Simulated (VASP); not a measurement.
Computed with LDA (Ceperley-Alder, Perdew-Zunger), VASP's LDA PAW potentials (set 64) (plane waves; VASP).

VASP ran on this input.

KPOINTS:
```
Automatic mesh
0
gamma
 13 13 12
```

POSCAR:
```
MoN
1.0
  2.8299662868   0.0000000000   0.0000000000
 -1.4149831434   2.4508229305   0.0000000000
  0.0000000000   0.0000000000   2.8184449318
Mo N
1 1
Cartesian
  0.0000000000   0.0000000000   0.0000000000
  1.4149845584   0.8169401599   1.4092224659
```

INCAR:
```
SYSTEM = MoN
PREC = Accurate
ENCUT = 520
EDIFF = 1E-6
NELM = 100
ALGO = Normal
LREAL = .FALSE.
LASPH = .TRUE.
ISMEAR = 1
SIGMA = 0.1
LMAXMIX = 4
LWAVE = .FALSE.
LCHARG = .FALSE.
IBRION = 2
ISIF = 3
NSW = 60
EDIFFG = -0.01
```

POTCAR, in this order: Mo_sv N (LDA.64 set). Program: vasp_std.

The resulting files:

File OSZICAR:
```
       N       E                     dE             d eps       ncg     rms          rms(c)
DAV:   1     0.142967569631E+03    0.14297E+03   -0.10650E+04  3822   0.147E+03
DAV:   2    -0.204390444066E+02   -0.16341E+03   -0.16031E+03  4497   0.409E+02
DAV:   3    -0.251126071301E+02   -0.46736E+01   -0.45866E+01  4304   0.689E+01
DAV:   4    -0.251486164161E+02   -0.36009E-01   -0.35784E-01  4337   0.571E+00
DAV:   5    -0.251488391393E+02   -0.22272E-03   -0.22272E-03  4132   0.419E-01    0.322E+01
DAV:   6    -0.227598550723E+02    0.23890E+01   -0.13975E+01  4240   0.374E+01    0.738E+00
DAV:   7    -0.224163785149E+02    0.34348E+00   -0.17764E+00  4187   0.134E+01    0.909E+00
DAV:   8    -0.223769841175E+02    0.39394E-01   -0.24412E-01  3947   0.553E+00    0.232E+00
DAV:   9    -0.223703226303E+02    0.66615E-02   -0.16947E-02  3872   0.153E+00    0.217E-01
DAV:  10    -0.223700041419E+02    0.31849E-03   -0.22215E-03  4157   0.529E-01    0.437E-02
DAV:  11    -0.223700005081E+02    0.36338E-05   -0.78373E-05  3917   0.107E-01    0.379E-02
DAV:  12    -0.223699976818E+02    0.28263E-05   -0.12059E-05  3887   0.375E-02    0.125E-03
DAV:  13    -0.223699976933E+02   -0.11487E-07   -0.89626E-08  1911   0.350E-03
   1 F= -.22369998E+02 E0= -.22370120E+02  d E =-.223700E+02
       N       E                     dE             d eps       ncg     rms          rms(c)
DAV:   1    -0.223706498938E+02   -0.65221E-03   -0.28242E-02  3822   0.200E+00    0.192E-01
DAV:   2    -0.223701601917E+02    0.48970E-03   -0.13141E-03  3997   0.373E-01    0.697E-02
DAV:   3    -0.223700474190E+02    0.11277E-03   -0.28107E-04  4152   0.154E-01    0.400E-02
DAV:   4    -0.223700367985E+02    0.10620E-04   -0.35422E-05  3982   0.619E-02    0.792E-03
DAV:   5    -0.223700364179E+02    0.38063E-06   -0.24332E-06  3074   0.163E-02
   2 F= -.22370036E+02 E0= -.22370129E+02  d E =-.387247E-04
       N       E                     dE             d eps       ncg     rms          rms(c)
DAV:   1    -0.223701185234E+02   -0.81725E-04   -0.32133E-03  3822   0.672E-01    0.642E-02
DAV:   2    -0.223700634968E+02    0.55027E-04   -0.14921E-04  3997   0.126E-01    0.234E-02
DAV:   3    -0.223700508530E+02    0.12644E-04   -0.31466E-05  4147   0.518E-02    0.137E-02
DAV:   4    -0.223700496006E+02    0.12524E-05   -0.40639E-06  3627   0.211E-02    0.262E-03
DAV:   5    -0.223700495594E+02    0.41188E-07   -0.29214E-07  1911   0.579E-03
   3 F= -.22370050E+02 E0= -.22370152E+02  d E =-.518662E-04
```

**OUTCAR**
```
------------------------ aborting loop because EDIFF is reached ----------------------------------------
  FORCE on cell =-STRESS in cart. coord.  units (eV):
  Direction    XX          YY          ZZ          XY          YZ          ZX
  --------------------------------------------------------------------------------------
  Total        0.0189899      0.0189899      0.0155503      0.0000000      0.0000000      0.0000000
  in kB        1.5568766      1.5568769      1.2748865      0.0000000      0.0000000      0.0000000
  external PRESSURE =       1.4628800 kB  Pullay stress =       0.0000000 kB
  volume of cell :       19.54
      direct lattice vectors                 reciprocal lattice vectors
     2.831176230 -0.000000000  0.000000000     0.353210086  0.203925919 -0.000000000
    -1.415588115  2.451870772 -0.000000000     0.000000000  0.407851838 -0.000000000
     0.000000000  0.000000000  2.815230810     0.000000000  0.000000000  0.355210662
  FREE ENERGIE OF THE ION-ELECTRON SYSTEM (eV)
  ---------------------------------------------------
  free  energy   TOTEN  =       -22.3700495594 eV

  energy  without entropy=      -22.3703559701  energy(sigma->0) =      -22.37015170

 reached required accuracy - stopping structural energy minimisation
```
(Selected blocks of OUTCAR.)

CONTCAR:
```
MoN
   1.00000000000000
     2.8311762298247287   -0.0000000000000000    0.0000000000000000
    -1.4155881149123644    2.4518707721970414   -0.0000000000000000
     0.0000000000000000    0.0000000000000000    2.8152308104989090
  Mo              N
     1     1
Direct
     0.0000000000000000    0.0000000000000000    1.0000000000000000
     0.6666669999999968    0.3333330000000032    0.5000000000000000
```

The structure comes from a computed database's MoN entry (P-6m2); how it stands against other phases isn't given here. This run relaxes it. Symmetry was kept, so distortions that lower it aren't found. The start is the result of an earlier pass. The electron count is odd and the run is not spin-polarised, which forces a metal.
